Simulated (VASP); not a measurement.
Calculation: PBEsol GGA, VASP's PBE PAW potentials (set 64) (plane waves; VASP).

Input for VASP

### KPOINTS
```
k-points along high-symmetry lines
10
Line-mode
Reciprocal
  0.000000   0.000000   0.000000 ! GAMMA
  0.500000  -0.000000   0.000000 ! M

  0.500000  -0.000000   0.000000 ! M
  0.333333   0.333333   0.000000 ! K

  0.333333   0.333333   0.000000 ! K
  0.000000   0.000000   0.000000 ! GAMMA

  0.000000   0.000000   0.000000 ! GAMMA
  0.000000   0.000000   0.500000 ! A

  0.000000   0.000000   0.500000 ! A
  0.500000  -0.000000   0.500000 ! L

  0.500000  -0.000000   0.500000 ! L
  0.333333   0.333333   0.500000 ! H

  0.333333   0.333333   0.500000 ! H
  0.000000   0.000000   0.500000 ! A

  0.500000  -0.000000   0.500000 ! L
  0.500000  -0.000000   0.000000 ! M

  0.333333   0.333333   0.500000 ! H
  0.333333   0.333333   0.000000 ! K
```

**INCAR**
```
PREC=Accurate
LREAL=.False.   ! projection in real space or not
NELM=100   ! most electronic steps
ENCUT=400
ALGO=Normal   ! blocked Davidson
ICHARG=11   ! fixed density
ISMEAR=0   ! Gaussian
EDIFF=1E-7   ! SCF stop (eV)
SYSTEM=TaSb
LASPH=.True.   ! aspherical one-centre terms
LWAVE=.False.
LORBIT=11   ! lm-projected
SIGMA=0.05   ! width (eV)
GGA=PS
LCHARG=.False.
LMAXMIX=6
```

**POSCAR**
```
TaSb
10.1441590
  0.3061512503   0.0000000000   0.0000000000
 -0.1530756251   0.2651347576   0.0000000000
  0.0000000000   0.0000000000   1.0000000027
Ta Sb
2 2
Direct
  0.3333330000   0.6666670000   0.0498675227
  0.6666670000   0.3333330000   0.5498675227
  0.3333330000   0.6666670000   0.3251324773
  0.6666670000   0.3333330000   0.8251324773
```

POTCAR, in this order: Ta_pv Sb (PBE.64 set). Program: vasp_std. Read from the step before: CHGCAR.

Output

### OSZICAR
```
       N       E                     dE             d eps       ncg     rms          rms(c)
DAV:   1     0.211163359623E+03    0.21116E+03   -0.14096E+04  3920   0.120E+03
DAV:   2    -0.227304101336E+02   -0.23389E+03   -0.22881E+03  4296   0.328E+02
DAV:   3    -0.333408396441E+02   -0.10610E+02   -0.99494E+01  4612   0.617E+01
DAV:   4    -0.337253693916E+02   -0.38453E+00   -0.37704E+00  4664   0.103E+01
DAV:   5    -0.337360379683E+02   -0.10669E-01   -0.10640E-01  4764   0.167E+00
DAV:   6    -0.337362967805E+02   -0.25881E-03   -0.25862E-03  4644   0.270E-01
DAV:   7    -0.337363058348E+02   -0.90543E-05   -0.90527E-05  4800   0.514E-02
DAV:   8    -0.337363061176E+02   -0.28277E-06   -0.28255E-06  4604   0.103E-02
DAV:   9    -0.337363061299E+02   -0.12265E-07   -0.11604E-07  3300   0.230E-03
   1 F= -.33736306E+02 E0= -.33734363E+02  d E =-.388708E-02
```

**OUTCAR**
```
 val. band max:        8.4214270519   @ k =   0.0370   0.0370   0.5000

 cond. band min:       8.4341749345   @ k =   0.0370   0.0370   0.0000



 k-point     1 :       0.0000    0.0000    0.0000
  band No.  band energies     occupation
      1     -26.6462      2.00000
      2     -26.6432      2.00000
      3     -26.0789      2.00000
      4     -26.0789      2.00000
      5     -26.0786      2.00000
      6     -26.0786      2.00000
      7      -5.2516      2.00000
      8      -4.6996      2.00000
      9       0.5332      2.00000
     10       2.9336      2.00000
     11       4.3261      2.00000
     12       5.4889      2.00000
     13       8.5715      0.00006
     14       8.5715      0.00006
     15       8.5929      0.00000
     16       8.5929      0.00000
     17      10.0437      0.00000
     18      10.2177      0.00000
     19      10.2189      0.00000
     20      10.5847      0.00000

 k-point     2 :       0.0556    0.0000    0.0000
  band No.  band energies     occupation
      1     -26.6438      2.00000
      2     -26.6408      2.00000
      3     -26.0952      2.00000
      4     -26.0948      2.00000
      5     -26.0827      2.00000
      6     -26.0824      2.00000
      7      -5.1842      2.00000
      8      -4.6377      2.00000
      9       0.6180      2.00000
     10       3.0105      2.00000
     11       4.3747      2.00000
     12       5.5519      2.00000
     13       8.4511      0.54894
     14       8.4770      0.18358
     15       8.6473      0.00000
     16       8.6754      0.00000
     17       9.9924      0.00000
     18      10.1343      0.00000
     19      10.1465      0.00000
     20      10.3027      0.00000

 k-point     3 :       0.1111    0.0000    0.0000
  band No.  band energies     occupation
      1     -26.6367      2.00000
      2     -26.6338      2.00000
      3     -26.1418      2.00000
      4     -26.1414      2.00000
      5     -26.0936      2.00000
      6     -26.0933      2.00000
...
```

The density is held fixed in this step, so its total energy and stress have no physical meaning. The bands are those of a metal: band 13 is empty at Γ and partly filled at the next k-point, so the "val. band max" and "cond. band min" lines are only the levels nearest the Fermi level on this path and don't bound a gap. Unless said otherwise, spin-orbit coupling is left out, though it shifts the bands of the heavy elements here.

The structure was generated: TaSb was put into the wurtzite type (P6_3mc), which need not be its known phase. It was relaxed first, which changed the volume by -53 % and left c/a at 3.27, about twice that of ideal wurtzite. The bands are thus those of a hypothetical, strongly distorted cell that keeps the symmetry of wurtzite but not its usual shape.
